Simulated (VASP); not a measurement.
# TbCo3B2 (P1) in VASP: single point with PBE

Aim: the single point of TbCo3B2 with PBE.

Program: VASP 6.6.1. These are calculated values, not measurements. Logs are shortened: lines on timing, memory, paths and dates and some standing lists are left out, and cuts for length are marked.

## 1. The cell of the first run

The typed cell holds 6 atoms: a = 4.848 Å, b = 4.819 Å, c = 2.931 Å, α = 88.38°, β = 90.27°, γ = 117.82°.

## 2. Single point, PBE

File INCAR:

```
PREC = Accurate
ENCUT = 600
EDIFF = 1E-6
ISMEAR = -1
SIGMA = 0.1
LREAL = F
LASPH = T
NELM = 200
ALGO = Normal
ISIF = 2
LWAVE = F
LCHARG = F
GGA = PE
NBANDS = 35
GGA_COMPAT = F
LMAXMIX = 6
```

File KPOINTS:

```
Automatic mesh
0
Gamma
  4 4 6
  0 0.5 0.5
```

File POSCAR:

```
TbCo3B2
1.0
    4.8467620000      0.1002100000     -0.0121190000
   -2.3365970000      4.2144770000      0.0684080000
   -0.0072260000      0.0429280000      2.9310080000
Tb B Co
1 2 3
Direct
    0.0044310000      0.9907160000      0.0120700000
    0.3702560000      0.7408790000      0.0377330000
    0.7071930000      0.3407700000      0.9721600000
    0.4560040000      0.0042630000      0.5314380000
    0.5073230000      0.5156690000      0.4500530000
    0.9779730000      0.4624010000      0.4909500000
```

Potentials or basis: VASP PAW PBE potentials, release 64 (Tb, B, Co).

Started as:

```console
cat potpaw_PBE.64/Tb/POTCAR potpaw_PBE.64/B/POTCAR potpaw_PBE.64/Co/POTCAR > POTCAR
mpirun -np 1 vasp_std > vasp.out
```

OUTCAR:

```text
PREC = Accurate
   ENCUT = 600
   EDIFF = 1E-6
   ISMEAR = -1
   LREAL = F
   LASPH = T
   NELM = 200
   ISIF = 2
   GGA = PE

 ion  position               nearest neighbor table
   1  0.004  0.991  0.012-   2 2.57   4 2.58   4 2.64   3 2.68   5 2.72   2 2.73   6 2.76   6 2.76
                             3 2.78   6 2.82   5 2.90   6 2.96   5 2.96   5 3.02   4 3.03   4 3.10
   2  0.370  0.741  0.038-   4 1.84   4 1.87   5 1.92   6 2.17   5 2.32   6 2.39   1 2.57   1 2.73

   3  0.707  0.341  0.972-   6 1.82   6 1.92   4 2.01   5 2.11   5 2.16   4 2.20   1 2.68   1 2.78

   4  0.456  0.004  0.531-   2 1.84   2 1.87   3 2.01   3 2.20   5 2.36   6 2.46   5 2.50   6 2.56
                             1 2.58   1 2.64   1 3.03   1 3.10
   5  0.507  0.516  0.450-   2 1.92   3 2.11   3 2.16   2 2.32   4 2.36   6 2.41   6 2.46   4 2.50
                             1 2.72   1 2.90   1 2.96   1 3.02
   6  0.978  0.462  0.491-   3 1.82   3 1.92   2 2.17   2 2.39   5 2.41   5 2.46   4 2.46   4 2.56
                             1 2.76   1 2.76   1 2.82   1 2.96

  LATTYP: Found a triclinic cell.
 ALAT       =     4.8193548923
 B/A-ratio  =     1.0059049602
 C/A-ratio  =     0.6082414182
 COS(alpha) =     0.0046614517
 COS(beta)  =     0.0281945333
 COS(gamma) =     0.4666896910

  Lattice vectors:

 A1 = (  -2.3365970000,   4.2144770000,   0.0684080000)
 A2 = (  -4.8467620000,  -0.1002100000,   0.0121190000)
 A3 = (  -0.0072260000,   0.0429280000,   2.9310080000)

Analysis of symmetry for initial positions (statically):
=====================================================================
 Subroutine PRICEL returns:
 Original cell was already a primitive cell.

 Routine SETGRP: Setting up the symmetry group for a
 triclinic supercell.

 Subroutine GETGRP returns: Found  1 space group operations
 (whereof  1 operations were pure point group operations)
 out of a pool of  2 trial point group operations.

The static configuration has the point symmetry C_1 .

Analysis of symmetry for dynamics (positions and initial velocities):
=====================================================================
 Subroutine PRICEL returns:
 Original cell was already a primitive cell.

 Routine SETGRP: Setting up the symmetry group for a
 triclinic supercell.

 Subroutine GETGRP returns: Found  1 space group operations
 (whereof  1 operations were pure point group operations)
 out of a pool of  2 trial point group operations.

The dynamic configuration has the point symmetry C_1 .

 Subroutine INISYM returns: Found  1 space group operations
 (whereof  1 operations are pure point group operations),
 and found     1 'primitive' translations

----------------------------------------------------------------------------------------

                                     Primitive cell

  volume of cell :      60.5433

  direct lattice vectors                    reciprocal lattice vectors
     4.846762000  0.100210000 -0.012119000     0.203981793  0.113110635 -0.001153747
    -2.336597000  4.214477000  0.068408000    -0.004859937  0.234638887 -0.003448539
    -0.007226000  0.042928000  2.931008000     0.000956843 -0.005008649  0.341255270

  length of vectors
     4.847812991  4.819354892  2.931331255     0.233246476  0.234714548  0.341293365

  position of ions in fractional coordinates (direct lattice)
     0.004431000  0.990716000  0.012070000
     0.370256000  0.740879000  0.037733000
     0.707193000  0.340770000  0.972160000
     0.456004000  0.004263000  0.531438000
     0.507323000  0.515669000  0.450053000
     0.977973000  0.462401000  0.490950000

  ion indices of the primitive-cell ions
   primitive index   ion index
                 1           1
                 2           2
                 3           3
                 4           4
                 5           5
                 6           6

----------------------------------------------------------------------------------------

 KPOINTS: Automatic mesh

Automatic generation of k-mesh.
 Grid dimensions read from file:
 generate k-points for:    4    4    6

 Generating k-lattice:

  Cartesian coordinates                     Fractional coordinates (reciprocal lattice)
     0.050995448  0.028277659 -0.000288437     0.250000000 -0.000000000 -0.000000000
    -0.001214984  0.058659722 -0.000862135     0.000000000  0.250000000  0.000000000
     0.000159474 -0.000834775  0.056875878    -0.000000000 -0.000000000  0.166666667

  Length of vectors
     0.058311619  0.058678637  0.056882228

  Shift w.r.t. Gamma in fractional coordinates (k-lattice)
     0.000000000  0.500000000  0.500000000

 Subroutine IBZKPT returns following result:
 ===========================================

 Found     48 irreducible k-points:

 Following reciprocal coordinates:
            Coordinates               Weight
  0.000000  0.125000  0.083333      2.000000
  0.250000  0.125000  0.083333      2.000000
  0.500000  0.125000  0.083333      2.000000
 -0.250000  0.125000  0.083333      2.000000
  0.000000  0.375000  0.083333      2.000000
  0.250000  0.375000  0.083333      2.000000
[... 16 lines left out ...]
  0.500000  0.375000  0.250000      2.000000
 -0.250000  0.375000  0.250000      2.000000
 [... further k-points ...]
   k-points           NKPTS =     48   k-points in BZ     NKDIM =     48   number of bands    NBANDS=     35
   number of dos      NEDOS =    301   number of ions     NIONS =      6
   total plane-waves  NPLWV =  38400
   dimension x,y,z NGX =    40 NGY =   40 NGZ =   24
   dimension x,y,z NGXF=    80 NGYF=   80 NGZF=   48
   ions per type =               1   2   3
   NGX,Y,Z   is equivalent  to a cutoff of  13.72, 13.80, 13.61 a.u.
   NGXF,Y,Z  is equivalent  to a cutoff of  27.43, 27.60, 27.22 a.u.
 SYSTEM =  unknown system
   PREC   = accura    normal or accurate (medium, high low for compatibility)
   ISTART =      0    job   : 0-new  1-cont  2-samecut
   ICHARG =      2    charge: 1-file 2-atom 10-const
   ISPIN  =      1    spin polarized calculation?
   LNONCOLLINEAR =      F non collinear calculations
   LSORBIT =      F    spin-orbit coupling
   LASPH  =      T    aspherical Exc in radial PAW
   ENCUT  =  600.0 eV  44.10 Ry    6.64 a.u.   9.68  9.63  5.85*2*pi/ulx,y,z
   NELM   =    200;   NELMIN=  2; NELMDL= -5     # of ELM steps
   EDIFF  = 0.1E-05   stopping-criterion for ELM
   LREAL  =      F    real-space projection
   EDIFFG = 0.1E-04   stopping-criterion for IOM
   NSW    =      0    number of steps for IOM
   IBRION =     -1    ionic relax: 0-MD 1-quasi-New 2-CG
   NFREE  =      0    steps in history (QN), initial steepest desc. (CG)
   ISIF   =      2    stress and relaxation
   ISYM   =      2    0-nonsym 1-usesym 2-fastsym
   POTIM  = 0.5000    time-step for ionic-motion
   TEBEG  =    0.0;   TEEND  =   0.0 temperature during run
   PSTRESS=    0.0 pullay stress
   NELECT =      52.0000    total number of electrons
   NUPDOWN=      -1.0000    fix difference up-down
   EMIN   =  10.00;   EMAX   =-10.00  energy-range for DOS
   EFERMI =   0.00;   METHOD = LEGACY
   ISMEAR =    -1;   SIGMA  =   0.10  broadening in eV -4-tet -1-fermi 0-gaus
   EFERMI_NEDOS =   21; number of points for ismear=-14 and -15
   IALGO  =     38    algorithm
   IMIX   =      4    mixing-type and parameters
     AMIX     =   0.40;   BMIX     =  1.00
     AMIX_MAG =   1.60;   BMIX_MAG =  1.00
  volume/ion in A,a.u.               =      10.09        68.09
  Fermi-wavevector in a.u.,A,eV,Ry     =   1.556159  2.940714 32.948283  2.421630
  Thomas-Fermi vector in A             =   2.659995
   LORBIT       =      0    0 simple, 1 ext, 2 COOP (PROOUT), +10 PAW based schemes
   GGA     = PE    functional components
   LHFCALC =     F    Hartree Fock is set to
   AEXX    =    0.0000 exact exchange contribution
   IVDW    =     0    specifies the selected vdW correction
   LEPSILON=     F    determine dielectric tensor
   LRPA    =     F    only Hartree local field effects (RPA)
 non-spin polarized calculation
  energy-cutoff  :      600.00
  volume of cell :       60.54
 maximum number of plane-waves:      2034
 NGX is ok and might be reduce to    40
   NGX = 19   NGY = 19   NGZ = 11

 number of electron      51.9999992 magnetization

 Free energy of the ion-electron system (eV)
  ---------------------------------------------------
  ext. energy  EPLUGINS =         0.00000000
  ---------------------------------------------------
  free energy    TOTEN  =       -40.32803257 eV

  energy without entropy =      -39.52606436  energy(sigma->0) =      -39.92704846

 E-fermi :   8.8018     XC(G=0): -13.3442

 val. band max:        8.7999895938   @ k =  -0.2500  -0.3750   0.2500
 cond. band min:       8.8018724461   @ k =   0.2500   0.1250   0.2500
 fundamental gap:      0.0018828524
 Fermi energy:         8.8018025849

 k-point     1 :       0.0000    0.1250    0.0833
  band No.  band energies     occupation
      1     -34.3326      2.00000
      2     -11.6833      2.00000
      3     -11.5604      2.00000
      4     -10.6952      2.00000
      5      -2.1500      2.00000
      6       1.6717      2.00000
[... 27 lines left out ...]
     34      11.7211      0.00000
     35      15.3722      0.00000

 k-point     2 :       0.2500    0.1250    0.0833
  band No.  band energies     occupation
      1     -34.3313      2.00000
      2     -11.7312      2.00000
      3     -11.6002      2.00000
      4     -10.6956      2.00000
      5      -1.4084      2.00000
      6       0.6553      2.00000
[... 27 lines left out ...]
     34      12.1886      0.00000
     35      14.3462      0.00000

 k-point     3 :       0.5000    0.1250    0.0833
  band No.  band energies     occupation
      1     -34.3306      2.00000
      2     -11.7784      2.00000
      3     -11.5996      2.00000
      4     -10.6960      2.00000
      5      -0.7805      2.00000
      6       0.1464      2.00000
[... 27 lines left out ...]
     34      12.4767      0.00000
     35      13.8898      0.00000

 k-point     4 :      -0.2500    0.1250    0.0833
  band No.  band energies     occupation
      1     -34.3319      2.00000
      2     -11.7286      2.00000
      3     -11.5634      2.00000
      4     -10.6955      2.00000
      5      -1.8295      2.00000
      6       1.4076      2.00000
[... 27 lines left out ...]
     34      11.7320      0.00000
     35      15.1606      0.00000

 k-point     5 :       0.0000    0.3750    0.0833
  band No.  band energies     occupation
      1     -34.3309      2.00000
      2     -11.7230      2.00000
      3     -11.6238      2.00000
      4     -10.6959      2.00000
      5      -1.2042      2.00000
      6       0.2622      2.00000
[... 638 lines left out ...]
 k-point    22 :       0.2500    0.3750    0.2500
  band No.  band energies     occupation
      1     -34.2316      2.00000
      2     -11.6993      2.00000
      3     -11.6026      2.00000
      4     -11.4736      2.00000
      5       0.1614      2.00000
      6       0.5145      2.00000
[... 27 lines left out ...]
     34      12.2692      0.00000
     35      13.5308      0.00000

 k-point    23 :       0.5000    0.3750    0.2500
  band No.  band energies     occupation
      1     -34.2316      2.00000
      2     -11.7024      2.00000
      3     -11.6284      2.00000
      4     -11.4474      2.00000
      5      -0.0727      2.00000
      6       0.9015      2.00000
[... 27 lines left out ...]
     34      12.3243      0.00000
     35      13.3636      0.00000

 k-point    24 :      -0.2500    0.3750    0.2500
  band No.  band energies     occupation
      1     -34.2321      2.00000
      2     -11.7069      2.00000
      3     -11.6003      2.00000
      4     -11.4431      2.00000
      5      -0.5762      2.00000
      6       1.1814      2.00000
[... 27 lines left out ...]
     34      12.5187      0.00000
     35      13.4367      0.00000

 [... further k-points ...]

------------------------ aborting loop because EDIFF is reached ----------------------------------------

  FORCE on cell =-STRESS in cart. coord.  units (eV):
  Direction    XX          YY          ZZ          XY          YZ          ZX
  --------------------------------------------------------------------------------------
  -------------------------------------------------------------------------------------
  Total       10.0864194      7.2649851      9.7543564     -2.1792540     -1.5855732      0.1659784
  in kB      266.9202808    192.2557251    258.1327874    -57.6703248    -41.9595528      4.3923408
  external PRESSURE =     239.1029311 kB  Pullay stress =       0.0000000 kB

 VOLUME and BASIS-vectors are now :
 -----------------------------------------------------------------------------
  energy-cutoff  :      600.00
  volume of cell :       60.54
      direct lattice vectors                 reciprocal lattice vectors
     4.846762000  0.100210000 -0.012119000     0.203981793  0.113110635 -0.001153747
    -2.336597000  4.214477000  0.068408000    -0.004859937  0.234638887 -0.003448539
    -0.007226000  0.042928000  2.931008000     0.000956843 -0.005008649  0.341255270

 POSITION                                       TOTAL-FORCE (eV/Angst)
 -----------------------------------------------------------------------------------
     -2.29352      4.17631      0.10310        -1.231239      0.289658     -0.322066
      0.06313      3.16114      0.15679         0.430707     -2.411636     -1.088546
      2.62433      1.54877      2.86415        -2.042410     -0.200102      1.513758
      2.19634      0.08648      1.55241         1.357060      0.735169     -0.764969
      1.25071      2.24343      1.34824        -0.291301     -0.159439      1.355465
      3.65601      2.06786      1.45876         1.777183      1.746350     -0.693641
 -----------------------------------------------------------------------------------
    total drift:                                0.002409      0.000431      0.001114

  FREE ENERGIE OF THE ION-ELECTRON SYSTEM (eV)
  ---------------------------------------------------
  free  energy   TOTEN  =       -40.3280325710 eV

  energy  without entropy=      -39.5260643577  energy(sigma->0) =      -39.92704846
```

It took 5.6 min on 1 thread of Intel Xeon 8481C, shared host; peak memory 0.29 GiB.

What came out:

```
Free energy            : -40.3280 eV
Pressure               : 23.9 GPa
Largest force          : 2.681 eV/Å
Band gap on the k mesh : zero (bands 26 and 27 overlap by 0.05 eV)
```

Forces in eV/Å, atoms in the order of the input:
```
Tb  -1.231  0.290 -0.322
B    0.431 -2.412 -1.089
B   -2.042 -0.200  1.514
Co   1.357  0.735 -0.765
Co  -0.291 -0.159  1.355
Co   1.777  1.746 -0.694
```

Caveat: the k points lie up to 0.37 Å⁻¹ apart; spin-orbit coupling is left out, which moves the levels of the heavy elements; the run has no spin polarisation; semilocal functionals describe open f shells poorly, which spoils levels, moments and volumes; forces of over 1 eV/Å act on the atoms, so gaps and moduli don't describe the material at rest. Spin polarisation is off, so any magnetic state and its effect on volume and gap are missing.
